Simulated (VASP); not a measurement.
# VSF₃: screened Coulomb integrals of an active space by constrained RPA

VSF₃, molecule in box, 5 atoms in the cell. PBE, constrained RPA for the effective Coulomb interaction; PAW potentials F_GW, V_sv_GW, S_GW (PBE set).

Room added around the molecule (Å): 8; Target states: HOMO-1 to LUMO+1; Empty bands asked for: 361; Cutoff of the response function (eV): 80.

## Input

INCAR.step1:
```
SYSTEM = VSF3
  ENCUT = 490
  PREC = Accurate
  ISMEAR = -1
  SIGMA = 0.02
  LASPH = .True.
  EDIFF = 1E-7
  GGA = PE
  ALGO = Normal
  NELM = 150
  LWAVE = .True.
  LCHARG = .False.
```

INCAR.step2, as INCAR.step1 but for:
```
- NELM = 150
+ NELM = 40
+ NELMIN = 12
+ NBANDS = 381
+ LOPTICS = .True.
```

INCAR.step3:
```
  ALGO = CRPA
  ENCUT = 490
  ENCUTGW = 80
  GGA = PE
  ISMEAR = -1
  LASPH = True
  LCHARG = False
  LOCALIZED_BASIS = BLOCH
  LWAVE = False
  NBANDS = 384
  NCRPA_BANDS = 19 20 21 22
  NTARGET_STATES = 19 20 21 22
  PREC = Accurate
  PRECFOCK = Fast
  SIGMA = 0.02
```

KPOINTS:
```
k-points
0
Gamma
  1 1 1
```

POSCAR:
```
VSF3
1.0
   10.9200000000      0.0000000000      0.0000000000
    0.0000000000     10.2800000000      0.0000000000
    0.0000000000      0.0000000000     10.7000000000
F V S
3 1 1
Direct
    0.5120970700      0.4290272400      0.6260280400
    0.3661904800      0.6107587500      0.4992803800
    0.4523076900      0.3892412500      0.3739719600
    0.4847985300      0.5030836600      0.4856729000
    0.6338095200      0.5996303500      0.4347850500
```

Commands (each step's output is kept before the next begins):
```
cat potpaw_PBE.64/F_GW/POTCAR potpaw_PBE.64/V_sv_GW/POTCAR potpaw_PBE.64/S_GW/POTCAR > POTCAR
cp INCAR.step1 INCAR
mpirun -np 4 vasp_std > vasp.out
cp INCAR.step2 INCAR
mpirun -np 4 vasp_std > vasp.out
cp INCAR.step3 INCAR
mpirun -np 4 vasp_std > vasp.out
```

## Result

- Screened Coulomb integral, mean over all pairs of target states (eV): 7.37
- Bare Coulomb integral, mean over all pairs (eV): 10.58

Target levels:

| Band | Energy (eV) | Occupation |
|---|---|---|
| 19 | -7.18 | 1.00 |
| 20 | -7.18 | 1.00 |
| 21 | -4.29 | 0.00 |
| 22 | -4.29 | 0.00 |

Screened density-density integrals (eV):

| Band | 19 | 20 | 21 | 22 |
|---|---|---|---|---|
| 19 | 7.80 | 7.11 | 7.04 | 6.88 |
| 20 | 7.11 | 7.80 | 6.89 | 7.04 |
| 21 | 7.04 | 6.89 | 8.55 | 7.60 |
| 22 | 6.88 | 7.04 | 7.60 | 8.58 |

Screened exchange integrals (eV):

| Band | 19 | 20 | 21 | 22 |
|---|---|---|---|---|
| 19 | 7.80 | 0.34 | 0.44 | 0.20 |
| 20 | 0.34 | 7.80 | 0.20 | 0.44 |
| 21 | 0.44 | 0.20 | 8.55 | 0.48 |
| 22 | 0.20 | 0.44 | 0.48 | 8.58 |

Bare density-density integrals (eV):

| Band | 19 | 20 | 21 | 22 |
|---|---|---|---|---|
| 19 | 10.49 | 9.57 | 9.00 | 8.83 |
| 20 | 9.57 | 10.49 | 8.84 | 9.00 |
| 21 | 9.00 | 8.84 | 14.96 | 13.91 |
| 22 | 8.83 | 9.00 | 13.91 | 14.98 |

Limits: bands 19 and 20 have equal energies; bands 21 and 22 have equal energies, and equal levels are mixed arbitrarily, so single integrals with them aren't fixed.

VASP 6.6.1 took 127 s on 4 cores (Intel Xeon 6975P-C (Granite Rapids)), a shared host.
